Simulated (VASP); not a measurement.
# Mo(100): what the settings do to the work function, part 2 of 5

How far does the level below the vacuum of Mo(100) depend on the numerical settings, and how far on the functional?

VASP 6.6.1, plane waves and PAW; the level of theory is named at each step.

So far, highest filled level below the vacuum (eV): step 2 (the base run) 3.95.

## (3) Another mesh, mesh points along a 3, k-mesh 3×3×1

Level of this step: PBE; plane waves and PAW (Mo) (VASP).

The mesh decides how well the Fermi level or the band edge is found.

The input, INCAR:

```
SYSTEM = Mo
PREC = Normal
ENCUT = 350
EDIFF = 1E-06
NELM = 120
ISMEAR = 1
SIGMA = 0.1
LREAL = .FALSE.
ALGO = Normal
GGA = PE
NBANDS = 28
LORBIT = 11
LWAVE = .FALSE.
LCHARG = .FALSE.
NCORE = 4
IDIPOL = 3
LDIPOL = .TRUE.
DIPOL = 0.5 0.5 0.5
LVHAR = .TRUE.
LVACPOTAV = .TRUE.
```

The input, POSCAR:

```
Mo
1.0
    3.1500000000      0.0000000000      0.0000000000
    0.0000000000      3.1500000000      0.0000000000
    0.0000000000      0.0000000000     27.4500000000
Mo
7
Direct
    0.0000000000      0.0000000000      0.3278688525
    0.5000000000      0.5000000000      0.3852459016
    0.0000000000      0.0000000000      0.4426229508
    0.5000000000      0.5000000000      0.5000000000
    0.0000000000      0.0000000000      0.5573770492
    0.5000000000      0.5000000000      0.6147540984
    0.0000000000      0.0000000000      0.6721311475
```

The input, KPOINTS:

```
Automatic mesh
0
Gamma
3 3 1
0 0 0
```

Potentials, in the order of the species: Mo (PBE family, release 64).

Command:

```
> mpirun -np 4 vasp_std
```

Output:

```text
[banner, memory and clock lines left out]
running    4 mpi-ranks, on    1 nodes
 distrk:  each k-point on    4 cores,    1 groups
 distr:  one band on    4 cores,    1 groups

 POSCAR found type information on POSCAR Mo
 POSCAR found :  1 types and       7 ions
 LDA part: xc-table for (Slater+PW92), standard interpolation
 POSCAR, INCAR and KPOINTS ok, starting setup
 FFT: planning ... GRIDC
 FFT: planning ... GRID_SOFT
 FFT: planning ... GRID
 WAVECAR not read
 entering main loop
       N       E                     dE             d eps       ncg     rms          rms(c)
DAV:   1     0.172797040956E+03    0.17280E+03   -0.12967E+04   168   0.872E+02
DAV:   2    -0.535273087424E+02   -0.22632E+03   -0.21544E+03   208   0.211E+02
DAV:   3    -0.774253691281E+02   -0.23898E+02   -0.22563E+02   244   0.641E+01
DAV:   4    -0.792109870666E+02   -0.17856E+01   -0.16572E+01   264   0.163E+01
DAV:   5    -0.793017062250E+02   -0.90719E-01   -0.84193E-01   280   0.340E+00    0.337E+01
DAV:   6    -0.106835982221E+03   -0.27534E+02   -0.25874E+02   308   0.493E+01    0.349E+01
DAV:   7    -0.791295956442E+02    0.27706E+02   -0.35583E+02   288   0.634E+01    0.179E+01
DAV:   8    -0.721709697064E+02    0.69586E+01   -0.10012E+02   296   0.355E+01    0.899E+00
DAV:   9    -0.715105274177E+02    0.66044E+00   -0.14605E+01   280   0.158E+01    0.501E+00
DAV:  10    -0.715008449105E+02    0.96825E-02   -0.79972E-01   272   0.407E+00    0.454E+00
DAV:  11    -0.715118852824E+02   -0.11040E-01   -0.55729E-02   288   0.932E-01    0.468E+00
DAV:  12    -0.714582090777E+02    0.53676E-01   -0.35238E-01   288   0.234E+00    0.348E+00
DAV:  13    -0.713886216945E+02    0.69587E-01   -0.18551E-01   216   0.192E+00    0.196E+00
DAV:  14    -0.713519193036E+02    0.36702E-01   -0.70437E-02   288   0.114E+00    0.114E+00
DAV:  15    -0.713411111654E+02    0.10808E-01   -0.30791E-02   264   0.711E-01    0.664E-01
DAV:  16    -0.713380804216E+02    0.30307E-02   -0.12389E-02   296   0.470E-01    0.200E-01
DAV:  17    -0.713376330339E+02    0.44739E-03   -0.21663E-03   272   0.206E-01    0.887E-02
DAV:  18    -0.713376894430E+02   -0.56409E-04   -0.95535E-04   272   0.123E-01    0.634E-02
DAV:  19    -0.713376554409E+02    0.34002E-04   -0.14390E-04   252   0.528E-02    0.242E-02
DAV:  20    -0.713376719189E+02   -0.16478E-04   -0.51823E-05   296   0.270E-02    0.765E-03
DAV:  21    -0.713377052414E+02   -0.33322E-04   -0.14013E-05   248   0.143E-02    0.959E-03
DAV:  22    -0.713377334032E+02   -0.28162E-04   -0.10862E-05   224   0.115E-02    0.461E-03
DAV:  23    -0.713377445330E+02   -0.11130E-04   -0.24303E-06   136   0.620E-03    0.391E-03
DAV:  24    -0.713377491295E+02   -0.45966E-05   -0.10814E-06   128   0.373E-03    0.206E-03
DAV:  25    -0.713377505779E+02   -0.14484E-05   -0.42151E-07   128   0.374E-03    0.720E-04
DAV:  26    -0.713377522697E+02   -0.16918E-05   -0.41294E-07   128   0.244E-03    0.824E-04
DAV:  27    -0.713377528370E+02   -0.56722E-06   -0.13268E-07   120   0.228E-03
 [... a notice as in an earlier step ...]

   1 F= -.71337753E+02 E0= -.71327446E+02  d E =-.309200E-01
```

Wall time 6.4 s (4 MPI ranks of AMD EPYC 7R43, shared host); peak memory 0.31 GiB; 23 s of CPU time.

Parts of OUTCAR (step 3):

```text
The static configuration has the point symmetry D_4h.

 Found      3 irreducible k-points:

   k-points           NKPTS =      3   k-points in BZ     NKDIM =      3   number of bands    NBANDS=     28

   NELECT =      42.0000    total number of electrons

 E-fermi :   0.1559

 k-point     1 :       0.0000    0.0000    0.0000
  band No.  band energies     occupation
    ...
     20      -0.5779      2.00000
     21      -0.1705      2.00004
     22      -0.1705      2.00004
     23       0.0768      1.97538
     24       0.0775      1.97141
     25       0.2579     -0.05420
     26       0.3584     -0.01473
     27       0.8338     -0.00000
     28       0.8338     -0.00000

 k-point     2 :       0.3333    0.0000    0.0000
  band No.  band energies     occupation
    ...
     17      -1.0119      2.00000
     18      -0.8692      2.00000
     19      -0.7252      2.00000
     20      -0.5232      2.00000
     21      -0.2814      2.00000
     22       0.1897      0.46289
     23       0.2021      0.30282
     24       0.5569     -0.00000
     25       0.6200     -0.00000
     26       0.6436     -0.00000
    ...

  Total       -4.5635016     -4.5635016     -8.3852440      0.0000000      0.0000000     -0.0000000
  in kB      -26.8438825    -26.8438825    -49.3245158      0.0000000      0.0000000     -0.0000000
  external PRESSURE =     -34.3374270 kB  Pullay stress =       0.0000000 kB

 POSITION                                       TOTAL-FORCE (eV/Angst)
 -----------------------------------------------------------------------------------
      0.00000      0.00000      9.00000         0.000000     -0.000000      1.777017
      1.57500      1.57500     10.57500         0.000000      0.000000     -1.372721
      0.00000      0.00000     12.15000        -0.000000      0.000000     -0.036677
      1.57500      1.57500     13.72500        -0.000000     -0.000000     -0.000000
      0.00000      0.00000     15.30000         0.000000     -0.000000      0.036677
      1.57500      1.57500     16.87500        -0.000000      0.000000      1.372721
      0.00000      0.00000     18.45000        -0.000000     -0.000000     -1.777017
 -----------------------------------------------------------------------------------
    total drift:                                0.000000      0.000000      0.000000

  FREE ENERGIE OF THE ION-ELECTRON SYSTEM (eV)
  ---------------------------------------------------
  free  energy   TOTEN  =       -71.3377528370 eV

  energy  without entropy=      -71.3068328797  energy(sigma->0) =      -71.32744618

 vacuum level on the upper side and lower side of the slab         4.696         4.696

 total charge
# of ion       s       p       d       tot
------------------------------------------
    1        0.437   0.328   4.165   4.931
    2        0.525   0.549   4.293   5.368
    3        0.523   0.567   4.290   5.380
    4        0.524   0.571   4.309   5.404
    5        0.523   0.567   4.290   5.380
    6        0.525   0.549   4.293   5.368
    7        0.437   0.328   4.165   4.931
--------------------------------------------------
tot          3.494   3.461  29.806  36.761

[... 7 parts as in an earlier step ...]

[... 3 further parts left out ...]
```

Numbers from this step:

```
electronic cycles                          : 27
free energy (TOTEN)                        : -71.3378 eV
energy at zero smearing                    : -71.3274 eV
Fermi energy                               : 0.1559 eV
vacuum levels                              : 4.696, 4.696 eV
work functions of the upper and lower face : 4.540, 4.540 eV
highest filled level below the vacuum      : 4.540 eV
```

Force by atom:

| atom | x (eV/Å) | y (eV/Å) | z (eV/Å) | size |
| --- | --- | --- | --- | --- |
| Mo1 | 0.00 | 0.00 | 1.78 | 1.78 |
| Mo2 | 0.00 | 0.00 | -1.37 | 1.37 |
| Mo3 | 0.00 | 0.00 | -0.04 | 0.04 |
| Mo4 | 0.00 | 0.00 | 0.00 | 0.00 |
| Mo5 | 0.00 | 0.00 | 0.04 | 0.04 |
| Mo6 | 0.00 | 0.00 | 1.37 | 1.37 |
| Mo7 | 0.00 | 0.00 | -1.78 | 1.78 |

Against the base run its depth below the vacuum changes by +0.59 eV and the energy by +136.6 meV an atom.

## (4) Another mesh, mesh points along a 5, k-mesh 5×5×1

INCAR: that of step 3 with these lines changed.

```diff
@@ -14,3 +14,4 @@
 LCHARG = .FALSE.
-NCORE = 4
+KPAR = 2
+NCORE = 2
 IDIPOL = 3
```

POSCAR is that of step 3.

The input, KPOINTS:

```
Automatic mesh
0
Gamma
5 5 1
0 0 0
```

Command:

```
> mpirun -np 4 vasp_std
```

Output:

```text
[banner, memory and clock lines left out]
running    4 mpi-ranks, on    1 nodes
[...]
LDA part: xc-table for (Slater+PW92), standard interpolation
 POSCAR, INCAR and KPOINTS ok, starting setup
[...]
entering main loop
       N       E                     dE             d eps       ncg     rms          rms(c)
DAV:   1     0.165272285302E+03    0.16527E+03   -0.13252E+04   336   0.876E+02
DAV:   2    -0.564323204693E+02   -0.22170E+03   -0.21059E+03   432   0.213E+02
DAV:   3    -0.776752151386E+02   -0.21243E+02   -0.20461E+02   480   0.626E+01
DAV:   4    -0.794023110542E+02   -0.17271E+01   -0.16443E+01   552   0.155E+01
[...]
DAV:  28    -0.723293964191E+02   -0.24172E-05   -0.17315E-07   256   0.170E-03    0.853E-04
DAV:  29    -0.723293989577E+02   -0.25386E-05   -0.44118E-07   260   0.241E-03    0.622E-04
DAV:  30    -0.723293994498E+02   -0.49203E-06   -0.58986E-08   220   0.127E-03
 [... a notice as in an earlier step ...]

   1 F= -.72329399E+02 E0= -.72330256E+02  d E =0.256937E-02
```

Wall time 11 s (4 MPI ranks); peak memory 0.47 GiB.

From OUTCAR (step 4):

```text
  Total       -8.0650166     -8.0650166     -6.3061145      0.0000000      0.0000000      0.0000000
  in kB      -47.4408424    -47.4408424    -37.0944533      0.0000000      0.0000000      0.0000000
  external PRESSURE =     -43.9920460 kB  Pullay stress =       0.0000000 kB

 POSITION                                       TOTAL-FORCE (eV/Angst)
 -----------------------------------------------------------------------------------
      0.00000      0.00000      9.00000        -0.000000      0.000000      1.527450
      1.57500      1.57500     10.57500        -0.000000     -0.000000     -1.312267
      0.00000      0.00000     12.15000        -0.000000      0.000000     -0.067658
      1.57500      1.57500     13.72500        -0.000000      0.000000      0.000000
      0.00000      0.00000     15.30000        -0.000000      0.000000      0.067658
      1.57500      1.57500     16.87500         0.000000     -0.000000      1.312267
      0.00000      0.00000     18.45000        -0.000000      0.000000     -1.527450
 -----------------------------------------------------------------------------------
    total drift:                                0.000000      0.000000      0.000000

  FREE ENERGIE OF THE ION-ELECTRON SYSTEM (eV)
  ---------------------------------------------------
  free  energy   TOTEN  =       -72.3293994498 eV

  energy  without entropy=      -72.3319688155  energy(sigma->0) =      -72.33025590

[... 1 part as in an earlier step ...]

[... 2 further parts left out ...]
[key lines of the parts left out:]
E-fermi :   0.4390
```

Against the base run its depth below the vacuum changes by +0.02 eV and the energy by -6.7 meV an atom.

## (5) Another mesh, mesh points along a 12, k-mesh 12×12×1

INCAR: that of step 4 with these lines changed.

```diff
@@ -14,4 +14,3 @@
 LCHARG = .FALSE.
-KPAR = 2
-NCORE = 2
+KPAR = 4
 IDIPOL = 3
```

POSCAR is that of step 4.

The input, KPOINTS:

```
Automatic mesh
0
Gamma
12 12 1
0 0 0
```

Command:

```
> mpirun -np 4 vasp_std
```

Output:

```text
[... set-up lines as in an earlier step ...]
 entering main loop
       N       E                     dE             d eps       ncg     rms          rms(c)
DAV:   1     0.170523945511E+03    0.17052E+03   -0.13277E+04  1568   0.876E+02
DAV:   2    -0.575883986433E+02   -0.22811E+03   -0.21780E+03  2112   0.215E+02
DAV:   3    -0.779726826169E+02   -0.20384E+02   -0.19670E+02  2156   0.612E+01
DAV:   4    -0.794164340444E+02   -0.14438E+01   -0.14041E+01  2620   0.152E+01
[...]
DAV:  29    -0.722740634127E+02   -0.30659E-05   -0.13502E-07  1156   0.155E-03    0.751E-04
DAV:  30    -0.722740646564E+02   -0.12437E-05   -0.85272E-08  1140   0.124E-03    0.428E-04
DAV:  31    -0.722740652380E+02   -0.58155E-06   -0.61223E-08  1132   0.929E-04
 [... a notice as in an earlier step ...]

   1 F= -.72274065E+02 E0= -.72274240E+02  d E =0.522970E-03
```

It took 42 s on 4 MPI ranks; peak memory 0.76 GiB.

OUTCAR, selected parts (step 5):

```text
  Total       -7.8844872     -7.8844872     -6.0455595      0.0000000     -0.0000000      0.0000000
  in kB      -46.3789142    -46.3789142    -35.5617908      0.0000000     -0.0000000      0.0000000
  external PRESSURE =     -42.7732064 kB  Pullay stress =       0.0000000 kB

 POSITION                                       TOTAL-FORCE (eV/Angst)
 -----------------------------------------------------------------------------------
      0.00000      0.00000      9.00000         0.000000      0.000000      1.572812
      1.57500      1.57500     10.57500        -0.000000     -0.000000     -1.386983
      0.00000      0.00000     12.15000        -0.000000     -0.000000     -0.136794
      1.57500      1.57500     13.72500         0.000000      0.000000     -0.000000
      0.00000      0.00000     15.30000         0.000000     -0.000000      0.136794
      1.57500      1.57500     16.87500         0.000000      0.000000      1.386983
      0.00000      0.00000     18.45000        -0.000000      0.000000     -1.572812
 -----------------------------------------------------------------------------------
    total drift:                                0.000000      0.000000      0.000000

  FREE ENERGIE OF THE ION-ELECTRON SYSTEM (eV)
  ---------------------------------------------------
  free  energy   TOTEN  =       -72.2740652380 eV

  energy  without entropy=      -72.2745882084  energy(sigma->0) =      -72.27423956

[... 1 part as in an earlier step ...]

[... 2 further parts left out ...]
[key lines of the parts left out:]
E-fermi :   0.4081
```

Against the base run its depth below the vacuum changes by +0.00 eV and the energy by +1.3 meV an atom.

## (6) Side by side

Times are for 4 MPI ranks of AMD EPYC 7R43, shared host. The series side by side:

| no. | mesh points along a | highest filled level below the vacuum (eV) | energy at zero smearing less the lowest (eV) | time | memory (GiB) |
| --- | --- | --- | --- | --- | --- |
| 1 | 3 | 4.540 | 1.003 | 6.4 s | 0.31 |
| 2 | 5 | 3.964 | 0 | 11 s | 0.47 |
| 3 | 12 | 3.948 | 0.05602 | 42 s | 0.76 |

(Continued in part 3 of 5.)

[Lines on the potential files, build, host, timing and source positions are cut from VASP's logs without a mark.]

[Logs are printed without paths, hosts, clocks, repeated set-up lines and the standing remarks that a program may print on its own settings, such as how far it seeks lower states.]

[Hosts, paths, dates, database ids (printed as entryN), source tags and the programs' standing remarks are cut or masked in the printed files.]

[Runs that stopped without an error message from VASP are left out.]

[In band tables of VASP the shares of atoms and orbitals are scaled to a sum of 1 inside the atoms' spheres.]
